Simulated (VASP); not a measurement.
# In2SeS (an interface model) in VASP: single point with PBEsol+D4

Aim: the single point of In2SeS (an interface model) with PBEsol+D4.

All numbers are computed with VASP 6.6.1; they aren't measurements. Logs are shortened: lines on timing, memory, paths and dates and some standing lists are left out, and cuts for length are marked.

## Step 1: Starting point

The cell holds a interface, 8 atoms: a = 3.892 Å, b = 3.892 Å, c = 28.760 Å, α = 90.00°, β = 90.00°, γ = 120.00°.

The cell was built by a generator and needn't be a form met in nature.

## Step 2: Single point, PBEsol+D4

The input, INCAR:

```
ALGO = Fast
DIPOL = 0.5 0.5 0.501
EDIFF = 1E-6
ENCUT = 520
GGA = PS
IDIPOL = 3
ISIF = 2
ISMEAR = 0
IVDW = 13
LASPH = True
LCHARG = False
LDIPOL = True
LREAL = False
LWAVE = False
NBANDS = 48
NELM = 100
PREC = Accurate
SIGMA = 0.04
```

The input, KPOINTS:

```
k-points
0
Gamma
  12 12 1
```

The input, POSCAR:

```
In2SeS
1.0
    3.8924619657      0.0000000000      0.0000000000
   -1.9462309829      3.3709709455      0.0000000000
    0.0000000000      0.0000000000     28.7600000000
Se In S
2 4 2
Direct
    0.6666666667      0.3333333333      0.2678302487
    0.6666666667      0.3333333333      0.4563511750
    0.3333333333      0.6666666667      0.3142505151
    0.3333333333      0.6666666667      0.4100597258
    0.3333333333      0.6666666667      0.5925024624
    0.3333333333      0.6666666667      0.6887928195
    0.0000000000      0.0000000000      0.5524540917
    0.0000000000      0.0000000000      0.7288855263
```

Potentials or basis: VASP PAW PBE potentials, release 64 (Se, In_d, S).

Command:

```console
$ cat potpaw_PBE.64/Se/POTCAR potpaw_PBE.64/In_d/POTCAR potpaw_PBE.64/S/POTCAR > POTCAR
$ mpirun -np 1 vasp_std > vasp.out
```

OUTCAR:

```text
EDIFF = 1E-6
   ENCUT = 520
   GGA = PS
   ISIF = 2
   ISMEAR = 0
   IVDW = 13
   LASPH = True
   LREAL = False
   NELM = 100
   PREC = Accurate

 ion  position               nearest neighbor table
   1  0.667  0.333  0.268-   3 2.61   3 2.61   3 2.61
   2  0.667  0.333  0.456-   4 2.61   4 2.61   4 2.61
   3  0.333  0.667  0.314-   1 2.61   1 2.61   1 2.61   4 2.76
   4  0.333  0.667  0.410-   2 2.61   2 2.61   2 2.61   3 2.76
   5  0.333  0.667  0.593-   7 2.53   7 2.53   7 2.53   6 2.77
   6  0.333  0.667  0.689-   8 2.53   8 2.53   8 2.53   5 2.77
   7  0.000  0.000  0.552-   5 2.53   5 2.53   5 2.53
   8  0.000  0.000  0.729-   6 2.53   6 2.53   6 2.53

  LATTYP: Found a hexagonal cell.
 ALAT       =     3.8924619657
 C/A-ratio  =     7.3886399542

  Lattice vectors:

 A1 = (   3.8924619657,   0.0000000000,   0.0000000000)
 A2 = (  -1.9462309829,   3.3709709455,   0.0000000000)
 A3 = (   0.0000000000,   0.0000000000,  28.7600000000)

Analysis of symmetry for initial positions (statically):
=====================================================================
 Subroutine PRICEL returns:
 Original cell was already a primitive cell.

 Routine SETGRP: Setting up the symmetry group for a
 hexagonal supercell.

 Subroutine GETGRP returns: Found  6 space group operations
 (whereof  6 operations were pure point group operations)
 out of a pool of 24 trial point group operations.

The static configuration has the point symmetry C_3v.

Analysis of symmetry for dynamics (positions and initial velocities):
=====================================================================
 Subroutine PRICEL returns:
 Original cell was already a primitive cell.

 Routine SETGRP: Setting up the symmetry group for a
 hexagonal supercell.

 Subroutine GETGRP returns: Found  6 space group operations
 (whereof  6 operations were pure point group operations)
 out of a pool of 24 trial point group operations.

The dynamic configuration has the point symmetry C_3v.

 Subroutine INISYM returns: Found  6 space group operations
 (whereof  6 operations are pure point group operations),
 and found     1 'primitive' translations

----------------------------------------------------------------------------------------

                                     Primitive cell

  volume of cell :     377.3708

  direct lattice vectors                    reciprocal lattice vectors
     3.892461966  0.000000000  0.000000000     0.256906813  0.148325218  0.000000000
    -1.946230983  3.370970945  0.000000000     0.000000000  0.296650436  0.000000000
     0.000000000  0.000000000 28.760000000     0.000000000  0.000000000  0.034770515

  length of vectors
     3.892461966  3.892461966 28.760000000     0.296650436  0.296650436  0.034770515

  position of ions in fractional coordinates (direct lattice)
     0.666666667  0.333333333  0.267830249
     0.666666667  0.333333333  0.456351175
     0.333333333  0.666666667  0.314250515
     0.333333333  0.666666667  0.410059726
     0.333333333  0.666666667  0.592502462
     0.333333333  0.666666667  0.688792820
     0.000000000  0.000000000  0.552454092
     0.000000000  0.000000000  0.728885526

  ion indices of the primitive-cell ions
   primitive index   ion index
                 1           1
                 2           2
                 3           3
                 4           4
                 5           5
                 6           6
                 7           7
                 8           8

----------------------------------------------------------------------------------------

 KPOINTS: k-points

Automatic generation of k-mesh.
 Grid dimensions read from file:
 generate k-points for:   12   12    1

 Generating k-lattice:

  Cartesian coordinates                     Fractional coordinates (reciprocal lattice)
     0.021408901  0.012360435  0.000000000     0.083333333 -0.000000000  0.000000000
     0.000000000  0.024720870  0.000000000     0.000000000  0.083333333  0.000000000
     0.000000000  0.000000000  0.034770515     0.000000000  0.000000000  1.000000000

  Length of vectors
     0.024720870  0.024720870  0.034770515

  Shift w.r.t. Gamma in fractional coordinates (k-lattice)
     0.000000000  0.000000000  0.000000000

 Subroutine IBZKPT returns following result:
 ===========================================

 Found     19 irreducible k-points:

 Following reciprocal coordinates:
            Coordinates               Weight
  0.000000  0.000000  0.000000      1.000000
  0.083333  0.000000  0.000000      6.000000
  0.166667 -0.000000  0.000000      6.000000
  0.250000  0.000000  0.000000      6.000000
  0.333333  0.000000  0.000000      6.000000
  0.416667 -0.000000  0.000000      6.000000
[... 11 lines left out ...]
  0.333333  0.250000  0.000000     12.000000
  0.333333  0.333333  0.000000      2.000000
   k-points           NKPTS =     19   k-points in BZ     NKDIM =     19   number of bands    NBANDS=     48
   number of dos      NEDOS =    301   number of ions     NIONS =      8
   total plane-waves  NPLWV = 194400
   dimension x,y,z NGX =    30 NGY =   30 NGZ =  216
   dimension x,y,z NGXF=    60 NGYF=   60 NGZF=  432
   ions per type =               2   4   2
   NGX,Y,Z   is equivalent  to a cutoff of  12.81, 12.81, 12.49 a.u.
   NGXF,Y,Z  is equivalent  to a cutoff of  25.63, 25.63, 24.97 a.u.
 SYSTEM =  unknown system
   PREC   = accura    normal or accurate (medium, high low for compatibility)
   ISTART =      0    job   : 0-new  1-cont  2-samecut
   ICHARG =      2    charge: 1-file 2-atom 10-const
   ISPIN  =      1    spin polarized calculation?
   LNONCOLLINEAR =      F non collinear calculations
   LSORBIT =      F    spin-orbit coupling
   LASPH  =      T    aspherical Exc in radial PAW
   ENCUT  =  520.0 eV  38.22 Ry    6.18 a.u.   7.24  7.24 53.47*2*pi/ulx,y,z
   NELM   =    100;   NELMIN=  2; NELMDL= -5     # of ELM steps
   EDIFF  = 0.1E-05   stopping-criterion for ELM
   LREAL  =      F    real-space projection
   EDIFFG = 0.1E-04   stopping-criterion for IOM
   NSW    =      0    number of steps for IOM
   IBRION =     -1    ionic relax: 0-MD 1-quasi-New 2-CG
   NFREE  =      0    steps in history (QN), initial steepest desc. (CG)
   ISIF   =      2    stress and relaxation
   ISYM   =      2    0-nonsym 1-usesym 2-fastsym
   POTIM  = 0.5000    time-step for ionic-motion
   TEBEG  =    0.0;   TEEND  =   0.0 temperature during run
   PSTRESS=    0.0 pullay stress
   NELECT =      76.0000    total number of electrons
   NUPDOWN=      -1.0000    fix difference up-down
   EMIN   =  10.00;   EMAX   =-10.00  energy-range for DOS
   EFERMI =   0.00;   METHOD = LEGACY
   ISMEAR =     0;   SIGMA  =   0.04  broadening in eV -4-tet -1-fermi 0-gaus
   EFERMI_NEDOS =   21; number of points for ismear=-14 and -15
   IALGO  =     68    algorithm
   IMIX   =      4    mixing-type and parameters
     AMIX     =   0.40;   BMIX     =  1.00
     AMIX_MAG =   1.60;   BMIX_MAG =  1.00
  volume/ion in A,a.u.               =      47.17       318.33
  Fermi-wavevector in a.u.,A,eV,Ry     =   0.959599  1.813380 12.528665  0.920831
  Thomas-Fermi vector in A             =   2.088810
   LORBIT       =      0    0 simple, 1 ext, 2 COOP (PROOUT), +10 PAW based schemes
   GGA     = PS    functional components
   LHFCALC =     F    Hartree Fock is set to
   AEXX    =    0.0000 exact exchange contribution
   IVDW    =    13    specifies the selected vdW correction
   LEPSILON=     F    determine dielectric tensor
   LRPA    =     F    only Hartree local field effects (RPA)
 non-spin polarized calculation
 RMM-DIIS sequential band-by-band and
 Gauss-broadening in eV      SIGMA  =   0.04
  energy-cutoff  :      520.00
  volume of cell :      377.37
 maximum number of plane-waves:     10186
 NGX is ok and might be reduce to    30
   NGX = 15   NGY = 15   NGZ =107

 dipolmoment           0.000000      0.000000     -0.000059 electrons x Angstroem

 number of electron      76.0000026 magnetization

 dipolmoment           0.000000      0.000000      0.004448 electrons x Angstroem

 Free energy of the ion-electron system (eV)
  ---------------------------------------------------
  ext. energy  EPLUGINS =         0.00000000
  ---------------------------------------------------
  free energy    TOTEN  =       -32.31091688 eV

  energy without entropy =      -32.31091688  energy(sigma->0) =      -32.31091688

 E-fermi :   0.0968     XC(G=0):  -5.6308

 val. band max:       -0.1396064187   @ k =   0.0833   0.0000   0.0000
 cond. band min:       1.0328202891   @ k =   0.0000   0.0000   0.0000
 fundamental gap:      1.1724267078
 Fermi energy:         0.0968223881

 k-point     1 :       0.0000    0.0000    0.0000
  band No.  band energies     occupation
      1     -14.5886      2.00000
      2     -14.3693      2.00000
      3     -14.3693      2.00000
      4     -14.3315      2.00000
      5     -14.2843      2.00000
      6     -14.2843      2.00000
[... 40 lines left out ...]
     47       5.2886      0.00000
     48       5.4191      0.00000

 k-point     2 :       0.0833    0.0000    0.0000
  band No.  band energies     occupation
      1     -14.5906      2.00000
      2     -14.3980      2.00000
      3     -14.3665      2.00000
      4     -14.3357      2.00000
      5     -14.3311      2.00000
      6     -14.2777      2.00000
[... 40 lines left out ...]
     47       5.3578      0.00000
     48       5.4766      0.00000

 k-point     3 :       0.1667   -0.0000    0.0000
  band No.  band energies     occupation
      1     -14.6052      2.00000
      2     -14.4541      2.00000
      3     -14.4277      2.00000
      4     -14.3606      2.00000
      5     -14.3408      2.00000
      6     -14.2604      2.00000
[... 805 lines left out ...]
     47       5.5281      0.00000
     48       6.0588      0.00000

 k-point    19 :       0.3333    0.3333    0.0000
  band No.  band energies     occupation
      1     -14.7553      2.00000
      2     -14.6617      2.00000
      3     -14.5141      2.00000
      4     -14.4795      2.00000
      5     -14.4085      2.00000
      6     -14.3855      2.00000
[... 40 lines left out ...]
     47       5.8648      0.00000
     48       6.4071      0.00000

------------------------ aborting loop because EDIFF is reached ----------------------------------------

 vacuum level on the upper side and lower side of the slab       (xc-potential included)        -0.168        -0.220

  DFT-D4 for vdW energy calculation

  Edisp (eV):   -1.30221

  FORCE on cell =-STRESS in cart. coord.  units (eV):
  Direction    XX          YY          ZZ          XY          YZ          ZX
  --------------------------------------------------------------------------------------
  -------------------------------------------------------------------------------------
  Total       0.24054     0.24054     0.00413    -0.00000    -0.00000     0.00000
  in kB       1.02124     1.02124     0.01752    -0.00000    -0.00000     0.00000
  external pressure =        0.69 kB  Pullay stress =        0.00 kB

 VOLUME and BASIS-vectors are now :
 -----------------------------------------------------------------------------
  energy-cutoff  :      520.00
  volume of cell :      377.37
      direct lattice vectors                 reciprocal lattice vectors
     3.892461966  0.000000000  0.000000000     0.256906813  0.148325218  0.000000000
    -1.946230983  3.370970945  0.000000000     0.000000000  0.296650436  0.000000000
     0.000000000  0.000000000 28.760000000     0.000000000  0.000000000  0.034770515

 POSITION                                       TOTAL-FORCE (eV/Angst)
 -----------------------------------------------------------------------------------
      1.94623      1.12366      7.70280        -0.000000      0.000000     -0.020942
      1.94623      1.12366     13.12466        -0.000000     -0.000000      0.019222
     -0.00000      2.24731      9.03784        -0.000000     -0.000000      0.020003
     -0.00000      2.24731     11.79332        -0.000000     -0.000000     -0.022158
     -0.00000      2.24731     17.04037         0.000000     -0.000000      0.010286
     -0.00000      2.24731     19.80968         0.000000     -0.000000     -0.008848
      0.00000      0.00000     15.88858        -0.000000     -0.000000     -0.006550
      0.00000      0.00000     20.96275        -0.000000      0.000000      0.008987
 -----------------------------------------------------------------------------------
    total drift:                                0.000001      0.000000      0.000421

  FREE ENERGIE OF THE ION-ELECTRON SYSTEM (eV)
  ---------------------------------------------------
  free  energy   TOTEN  =       -33.6131226659 eV

  energy  without entropy=      -33.6131226659  energy(sigma->0) =      -33.61312267

 vacuum level on the upper side and lower side of the slab         5.552         5.503
```

Run time: 18 min. Hardware: 1 thread of Intel Xeon Platinum 8488C (Sapphire Rapids), shared host; peak memory 0.65 GiB.

What came out:

| Property | Result |
| --- | --- |
| Free energy | -33.6131 eV |
| Largest force | 0.022 eV/Å |
| Band gap on the k mesh | 1.17 eV, indirect (least direct gap 1.24 eV) |
| Dispersion energy per atom | -0.163 eV |

Forces in eV/Å, atoms in the order of the input:
```
Se   0.000  0.000 -0.021
Se   0.000  0.000  0.019
In   0.000  0.000  0.020
In   0.000  0.000 -0.022
In   0.000  0.000  0.010
In   0.000  0.000 -0.009
S    0.000  0.000 -0.007
S    0.000  0.000  0.009
```

Caveat: the PAW data sets were made with another functional, which shifts forces and pressure a little; spin-orbit coupling is left out, which moves the levels of the heavy elements.
